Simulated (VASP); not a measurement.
Level of theory: TPSS meta-GGA, VASP's PBE PAW potentials (set 64) (plane waves; VASP 6.6.1).

The input files of a VASP run:

INCAR:
```
SYSTEM = EuS
PREC = Accurate
ENCUT = 400
EDIFF = 1E-6
NELM = 100
ALGO = Normal
LREAL = .FALSE.
LASPH = .TRUE.
ISMEAR = 0
SIGMA = 0.05
LMAXMIX = 6
LWAVE = .FALSE.
LCHARG = .FALSE.
ISIF = 2
METAGGA = TPSS
LMIXTAU = .TRUE.
```

POSCAR:
```
EuS
1
    0.0000000000     3.0466640000     2.9839220000
    2.9650210000     0.0000000000     2.9839220000
    2.9650210000     3.0466640000     0.0000000000
Eu S
1 1
Direct
  0.0000000000   0.0000000000   0.0000000000
  0.4839720000   0.5160280000   0.5160280000
```

KPOINTS:
```
K-points
0
Gamma
7 7 7
```

POTCAR, in this order: Eu_2 S (PBE.64 set). Program: vasp_std.

The resulting files:

OSZICAR:
```
       N       E                     dE             d eps       ncg     rms          rms(c)
DAV:   1     0.561276133412E+02    0.56128E+02   -0.54460E+03  1488   0.966E+02
DAV:   2    -0.130270737275E+02   -0.69155E+02   -0.65174E+02  2118   0.282E+02
DAV:   3    -0.193399014976E+02   -0.63128E+01   -0.62230E+01  2357   0.657E+01
DAV:   4    -0.194556107290E+02   -0.11571E+00   -0.11547E+00  2320   0.759E+00
DAV:   5    -0.194577359885E+02   -0.21253E-02   -0.21242E-02  2187   0.958E-01    0.136E+01
DAV:   6    -0.205644513823E+02   -0.11067E+01   -0.17058E+00  1717   0.154E+01    0.732E+00
DAV:   7    -0.205448265656E+02    0.19625E-01   -0.95581E-01  2386   0.673E+00    0.292E+00
DAV:   8    -0.205935625311E+02   -0.48736E-01   -0.68015E-02  2081   0.235E+00    0.205E+00
DAV:   9    -0.205681360306E+02    0.25427E-01   -0.75079E-02  2292   0.229E+00    0.259E-01
DAV:  10    -0.205852419876E+02   -0.17106E-01   -0.50060E-02  1806   0.242E+00    0.938E-02
DAV:  11    -0.206008360176E+02   -0.15594E-01   -0.51063E-03  1954   0.621E-01    0.208E-01
DAV:  12    -0.206003428949E+02    0.49312E-03   -0.21324E-04  2148   0.121E-01    0.163E-01
DAV:  13    -0.206039276686E+02   -0.35848E-02   -0.39244E-03  2282   0.390E-01    0.383E-01
DAV:  14    -0.206067998486E+02   -0.28722E-02   -0.24099E-03  1722   0.453E-01    0.286E-01
DAV:  15    -0.206068038521E+02   -0.40035E-05   -0.14189E-04  2206   0.923E-02    0.242E-01
DAV:  16    -0.206067870131E+02    0.16839E-04   -0.61004E-06  1820   0.197E-02    0.231E-01
DAV:  17    -0.206067190328E+02    0.67980E-04   -0.84584E-05  2300   0.702E-02    0.119E-01
DAV:  18    -0.206067156686E+02    0.33642E-05   -0.80057E-05  2258   0.548E-02    0.376E-02
DAV:  19    -0.206067173220E+02   -0.16534E-05   -0.21274E-06  1735   0.133E-02    0.364E-02
DAV:  20    -0.206067151029E+02    0.22191E-05   -0.15343E-06  1239   0.111E-02    0.263E-02
DAV:  21    -0.206067147409E+02    0.36208E-06   -0.45269E-07  1091   0.991E-03
   1 F= -.20606715E+02 E0= -.20606715E+02  d E =-.626139E-15
```

**OUTCAR**
```
------------------------ aborting loop because EDIFF is reached ----------------------------------------
  FORCE on cell =-STRESS in cart. coord.  units (eV):
  Direction    XX          YY          ZZ          XY          YZ          ZX
  --------------------------------------------------------------------------------------
  Total       -0.5335208     -1.5892743     -0.9705977      0.0000000      0.0000000      0.0000000
  in kB      -15.8559458    -47.2323592    -28.8456313      0.0000000      0.0000000      0.0000000
  external PRESSURE =     -30.6446454 kB  Pullay stress =       0.0000000 kB
  volume of cell :       53.91
      direct lattice vectors                 reciprocal lattice vectors
     0.000000000  3.046664000  2.983922000    -0.168632870  0.164113929  0.167564702
     2.965021000  0.000000000  2.983922000     0.168632870 -0.164113929  0.167564702
     2.965021000  3.046664000  0.000000000     0.168632870  0.164113929 -0.167564702
 POSITION                                       TOTAL-FORCE (eV/Angst)
 -----------------------------------------------------------------------------------
      0.00000      0.00000      0.00000         0.298449      0.000000      0.000000
      3.06007      3.04666      2.98392        -0.298449      0.000000      0.000000
 -----------------------------------------------------------------------------------
    total drift:                                0.000309     -0.000000      0.000000
  FREE ENERGIE OF THE ION-ELECTRON SYSTEM (eV)
  ---------------------------------------------------
  free  energy   TOTEN  =       -20.6067147409 eV

  energy  without entropy=      -20.6067147409  energy(sigma->0) =      -20.60671474
```
(Selected blocks of OUTCAR.)

The 4f electrons are frozen in the core of the lanthanide potential, so 4f levels, which can set the real gap, and their magnetism are missing.

The compound is EuS in the rock salt structure. The cell was not relaxed at this level, atoms are displaced from their ideal sites. The run is one of a series of settings (GGA removed, LMIXTAU = .TRUE., METAGGA = TPSS against the base run), some of them coarse on purpose.
